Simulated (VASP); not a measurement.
A hop in Cu (fcc): Zn into a Cu vacancy, in a supercell of 31 atoms. Nudged elastic band with 3 images between relaxed ends, without a climbing image. All values below come from PBE GGA, VASP's PBE PAW potentials (set 64) (plane waves; VASP 6.6.1). Run with PREC = Normal, LREAL = Auto, ISYM = 0, 400 eV cut-off, 2×2×2 Monkhorst-Pack mesh, first-order Methfessel-Paxton smearing of 0.10 eV, potentials Cu Zn.

First end (POSCAR):

```
Cu30Zn
1.0
     7.263007    0.000000    0.000000
     0.000000    7.263007    0.000000
     0.000000    0.000000    7.263007
Cu Zn
30 1
Direct
     0.499578    0.998757    0.999083
     0.749151    0.250660    0.999728
     0.749436    0.998742    0.250922
     0.999752    0.999332    0.000421
     0.250033    0.250608    0.000302
     0.499723    0.500535    0.999391
     0.749200    0.748954    0.000252
     0.249926    0.998874    0.251319
     0.749456    0.500431    0.251186
     0.499752    0.998693    0.501597
     0.750610    0.249839    0.501038
     0.748890    0.999379    0.749966
     0.999626    0.500513    0.000324
     0.250351    0.748633    0.000534
     0.999244    0.250862    0.251172
     0.249881    0.499907    0.251243
     0.499680    0.748117    0.251513
     0.999506    0.998934    0.501350
     0.248811    0.249854    0.500777
     0.748686    0.747961    0.500431
     0.250135    0.999460    0.749654
     0.499300    0.251231    0.748071
     0.748501    0.499704    0.748431
     0.999858    0.748330    0.251882
     0.999815    0.499937    0.501001
     0.250818    0.747506    0.499994
     0.999887    0.250919    0.749880
     0.250814    0.499314    0.748668
     0.499340    0.747180    0.747974
     0.999893    0.748611    0.749619
     0.499873    0.251892    0.253604
```

Last end:

```
Cu30Zn
1.0
     7.263007    0.000000    0.000000
     0.000000    7.263007    0.000000
     0.000000    0.000000    7.263007
Cu Zn
30 1
Direct
     0.499332    1.000841    1.001572
     0.747879    0.249599    1.002340
     0.747977    1.001512    0.250093
     0.999782    0.999995    0.001238
     0.251246    0.249455    0.002500
     0.499797    0.498545    1.001437
     0.749515    0.749207    0.001063
     0.251011    1.001211    0.250322
     0.749086    0.498784    0.250036
     0.499755    1.001475    0.498946
     0.750014    0.249314    0.499718
     0.749208    1.000213    0.750226
     0.999697    0.497602    0.001774
     0.250226    0.749031    0.001303
     0.999615    0.248878    0.249772
     0.250294    0.498361    0.250085
     0.499790    0.750570    0.249243
     0.999398    1.000501    0.498310
     0.249338    0.249319    0.499860
     0.749741    0.750114    0.499456
     0.249976    1.000221    0.750107
     0.499543    0.248243    0.751434
     0.749874    0.498632    0.750876
     0.999626    0.749572    0.249352
     0.999650    0.498359    0.499107
     0.249658    0.749991    0.499078
     0.999645    0.248184    0.750989
     0.249606    0.498407    0.751234
     0.499599    0.750612    0.750889
     0.999896    0.749521    0.750401
     0.499755    0.497403    0.498568
```

Question: Predict the energy profile and the barrier.

Answer: 
```
image  path length (Å)  E − E(first end) (eV)
-----  ---------------  ---------------------
0                 0.00                  0.000
1                 0.68                  0.252
2                 1.36                  0.467
3                 2.04                  0.245
4                 2.72                  0.000
```
The highest image is number 2 (counting the first end as 0), 1.36 Å along the path. The barrier is 0.47 eV forward and 0.47 eV back; the ends differ by 0.00 eV.

The cell is a supercell with a defect, built from Cu (fcc): Zn into a Cu vacancy. The run is not spin-polarised, so no state with unpaired spins was tried. The k-point mesh is coarse for a metal and the cell is small, so the barrier may shift with a denser mesh or a larger cell.
